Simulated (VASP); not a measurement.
VASP runs on Bi2TeSe2 (space group R-3m) share one base input (PBEsol GGA, plane waves, VASP's PBE PAW potentials (set 64)) and change the settings named in each case.

File KPOINTS:
```
Automatic mesh
0
Gamma
4 4 4
0 0 0
```

**POSCAR**
```
Bi2TeSe2
1
    2.1385350000     1.2346840000    10.5654600000
   -2.1385350000     1.2346840000    10.5654600000
    0.0000000000    -2.4693680000    10.5654600000
Bi Te Se
2 1 2
Direct
  0.4006230000   0.4006230000   0.4006230000
  0.5993770000   0.5993770000   0.5993770000
  0.0000000000   0.0000000000   0.0000000000
  0.7818070000   0.7818070000   0.7818070000
  0.2181930000   0.2181930000   0.2181930000
```

INCAR:
```
! general
SYSTEM   =  Bi2TeSe2
PREC     =  Accurate
ENCUT    =  300   ! plane-wave cut-off (eV)
LREAL    =  .FALSE.   ! projection in real space or not
LASPH    =  .TRUE.   ! aspherical one-centre terms

! electronic loop
EDIFF    =  1E-6   ! SCF stop (eV)
NELM     =  100
ALGO     =  Normal   ! blocked Davidson
LMAXMIX  =  4

! smearing
ISMEAR   =  0   ! Gaussian
SIGMA    =  0.01   ! width (eV)

! functional
GGA      =  PS   ! PBEsol

! ions
ISIF     =  2   ! forces and stress, cell fixed

! output
LWAVE    =  .FALSE.
LCHARG   =  .FALSE.
```

POTCAR, in this order: Bi_d Te Se (PBE.64 set). Program: vasp_std.

```json
[
 {"change": "base run", "E(σ→0) (eV/atom)": "-4.2433", "pressure (GPa)": "-2.60", "largest force (eV/Å)": "0.199", "gap on the mesh (eV)": "0.93"},
 {"change": "GGA removed, POTCAR Bi_d Te Se (LDA.64 set)", "E(σ→0) (eV/atom)": "-4.4873", "pressure (GPa)": "___", "largest force (eV/Å)": "___", "gap on the mesh (eV)": "___"},
 {"change": "GGA_COMPAT = .FALSE., LNONCOLLINEAR = .TRUE., LSORBIT = .TRUE., MAGMOM = 0.0 0.0 0.0 0.0 0.0 0.0 0.0 0.0 0.0 0.0 0.0 0.0 0.0 0.0 0.0, program vasp_ncl", "E(σ→0) (eV/atom)": "-4.5278", "pressure (GPa)": "___", "largest force (eV/Å)": "___", "gap on the mesh (eV)": "___"},
 {"change": "KPOINTS 6×6×6 Γ-centred mesh", "E(σ→0) (eV/atom)": "-4.2409", "pressure (GPa)": "-2.43", "largest force (eV/Å)": "0.169", "gap on the mesh (eV)": "0.87"}
]
```

Problem. Some entries are withheld; supply them.

Solution. 
- GGA removed, POTCAR Bi_d Te Se (LDA.64 set), pressure (GPa): -3.74
- GGA removed, POTCAR Bi_d Te Se (LDA.64 set), largest force (eV/Å): 0.277
- GGA removed, POTCAR Bi_d Te Se (LDA.64 set), gap on the mesh (eV): 0.88
- GGA_COMPAT = .FALSE., LNONCOLLINEAR = .TRUE., LSORBIT = .TRUE., MAGMOM = 0.0 0.0 0.0 0.0 0.0 0.0 0.0 0.0 0.0 0.0 0.0 0.0 0.0 0.0 0.0, program vasp_ncl, pressure (GPa): -2.25
- GGA_COMPAT = .FALSE., LNONCOLLINEAR = .TRUE., LSORBIT = .TRUE., MAGMOM = 0.0 0.0 0.0 0.0 0.0 0.0 0.0 0.0 0.0 0.0 0.0 0.0 0.0 0.0 0.0, program vasp_ncl, largest force (eV/Å): 0.118
- GGA_COMPAT = .FALSE., LNONCOLLINEAR = .TRUE., LSORBIT = .TRUE., MAGMOM = 0.0 0.0 0.0 0.0 0.0 0.0 0.0 0.0 0.0 0.0 0.0 0.0 0.0 0.0 0.0, program vasp_ncl, gap on the mesh (eV): 0.25

Energies of different potentials or functionals have different zeros.  Unless said otherwise, spin-orbit coupling is left out, though it shifts the bands of the heavy elements here. At 300 eV the pressure can carry a Pulay error.

Left out are runs that ran out of time, are held back, or changed the cell or the kind of run, fixed moments of cells without a moment, rows past the twelfth, gaps on odd meshes, pressures of charged cells and columns that move by less than the noise.

The structure comes from a computed database's Bi2TeSe2 entry (R-3m); how it stands against other phases isn't given here. The cell was not relaxed at this level, forces remain on its atoms.
